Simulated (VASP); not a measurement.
Level of theory: PBE GGA, VASP's PBE PAW potentials (set 64) (plane waves; VASP).

VASP ran on this input.

**INCAR**
```
SYSTEM = MgF2
PREC = Normal
ENCUT = 450
EDIFF = 1E-5
NELM = 100
ALGO = Fast
LREAL = .FALSE.
LASPH = .TRUE.
ISMEAR = 0
SIGMA = 0.05
GGA = PE
LWAVE = .FALSE.
LCHARG = .FALSE.
NELMIN = 4
IBRION = 2
ISIF = 2
NSW = 20
EDIFFG = -0.03
```

**POSCAR**
```
MgF2
1.0
  4.6806638790   0.0000000000   0.0000000000
  0.0000000000   4.6806638790   0.0000000000
  0.0000000000   0.0000000000   3.0873300135
Mg F
2 4
direct
  0.0000000000   0.0000000000   0.0000000000
  0.5000000000   0.5000000000   0.5000000000
  0.3030000000   0.3030000000   0.0000000000
  0.8030000000   0.1970000000   0.5000000000
  0.1970000000   0.8030000000   0.5000000000
  0.6970000000   0.6970000000   0.0000000000
```

**KPOINTS**
```
Automatic mesh
0
Gamma
6 6 10
0 0 0
```

POTCAR, in this order: Mg F (PBE.64 set). Program: vasp_std.

**Question.** Predict the energy per atom (σ→0), band gap (on the k-mesh).

**Answer.** 
- energy per atom (σ→0) = -5.262 eV/atom
- band gap (on the k-mesh) = 6.86 eV

### OSZICAR
```
...
RMM:  13    -0.315714111502E+02   -0.66780E-05   -0.39089E-05  1828   0.486E-02
   1 F= -.31571411E+02 E0= -.31571411E+02  d E =-.315714E+02
       N       E                     dE             d eps       ncg     rms          rms(c)
DAV:   1    -0.315714361873E+02   -0.31715E-04   -0.72010E-02  2648   0.248E+00    0.288E-02
RMM:   2    -0.315715675937E+02   -0.13141E-03   -0.13748E-03  2400   0.311E-01    0.130E-02
RMM:   3    -0.315715630205E+02    0.45732E-05   -0.60248E-05  1928   0.765E-02    0.928E-03
RMM:   4    -0.315715601592E+02    0.28613E-05   -0.11313E-05  1395   0.277E-02
   2 F= -.31571560E+02 E0= -.31571560E+02  d E =-.149009E-03
```

The compound is MgF2 in the rutile structure. This run relaxes the ions in a fixed cell. Symmetry was kept, so distortions that lower it aren't found.
